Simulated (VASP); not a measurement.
Set up this calculation in VASP 6.6.1, as the native input.

```
Task                   : single point
Functional             : PBE
Potentials or basis    : VASP PAW PBE potentials, release 64 (V_sv, O, Cl)
Cutoff                 : 520 eV
k mesh                 : 5 × 6 × 3, shifted
Occupations            : methfessel-paxton, width 0.0775 eV
Spin                   : collinear spin, twin_end start
Starting moments       : [2.54, -2.48, -0.01, -0.0, -0.01] μB
Hubbard terms          : V d U = 7.77 eV, J = 0.44 eV
Dipole correction      : no
LDAUTYPE               : 1
Hund's J               : 0.44
Further INCAR settings : ALGO = Normal; EDIFF = 1e-06; NBANDS = 35
```

The structure of V2Cl2O (a cell with a defect) lies in POSCAR:

```
V2Cl2O
1.0
    3.5689780000      0.0033340000     -0.0118780000
    0.0029850000      3.2001720000     -0.0030100000
   -0.0265100000     -0.0075040000      8.0111730000
V O Cl
2 1 2
Direct
    0.4233623811      0.2601647849      0.1697434592
    0.9283569052      0.7672848557      0.8394975079
    0.9150628215      0.2717419688      0.0115918983
    0.0076374754      0.7606584255      0.3381714615
    0.4272224167      0.1934969652      0.6812746731
```

The cell was built by a generator and needn't be a form met in nature.

The input as run:

INCAR

```
PREC     = Accurate       # precision mode
ENCUT    = 520            # plane-wave cutoff, eV
EDIFF    = 1E-6           # SCF threshold, eV
ISMEAR   = 1              # smearing method
SIGMA    = 0.0775         # smearing width, eV
LREAL    = F              # projectors in reciprocal space
LASPH    = T              # aspherical terms in the spheres
NELM     = 150            # most SCF steps
ALGO     = Normal         # electronic algorithm
ISIF     = 2              # what is computed and relaxed
LWAVE    = F              # write WAVECAR
LCHARG   = F              # write CHGCAR
ISPIN    = 2              # spin polarisation
MAGMOM   = 2.54 -2.48 -0.01 0 -0.01 # initial moments
LORBIT   = 11             # projections on sites
LMAXMIX  = 4              # l up to which the mixer works
LDAU     = T              # DFT+U
LDAUTYPE = 1            
LDAUL    = 2 -1 -1        # shell
LDAUU    = 7.77 0 0       # U, eV
LDAUJ    = 0.44 0 0     
LDAUPRINT= 1            
GGA      = PE             # functional
NBANDS   = 35             # bands
```

KPOINTS

```
Automatic mesh
0
Gamma
  5 6 3
  0.5 0 0
```

Potentials or basis: VASP PAW PBE potentials, release 64 (V_sv, O, Cl).

The run is started by

```bash
$ cat potpaw_PBE.64/V_sv/POTCAR potpaw_PBE.64/O/POTCAR potpaw_PBE.64/Cl/POTCAR > POTCAR
$ mpirun -np 1 vasp_std > vasp.out
```

It gave:

```yaml
Pressure: 3.0 GPa
Largest_force: 0.189 eV/Å
Band_gap_on_the_k_mesh: 2.92 eV, indirect (least direct gap 3.06 eV)
Net_moment: 0.00 μB per cell
Site_moments: V +2.75, -2.75; O -0.01; Cl -0.00 μB
Valence_electrons_inside_the_program's_atomic_spheres: V 11.22, 11.28; O 5.03; Cl 5.17
```

Wall time 7.9 min on 1 thread of Intel(R) Xeon(R) Platinum 8375C CPU @ 2.90GHz (Ice Lake) (shared host), peak memory 0.37 GiB.
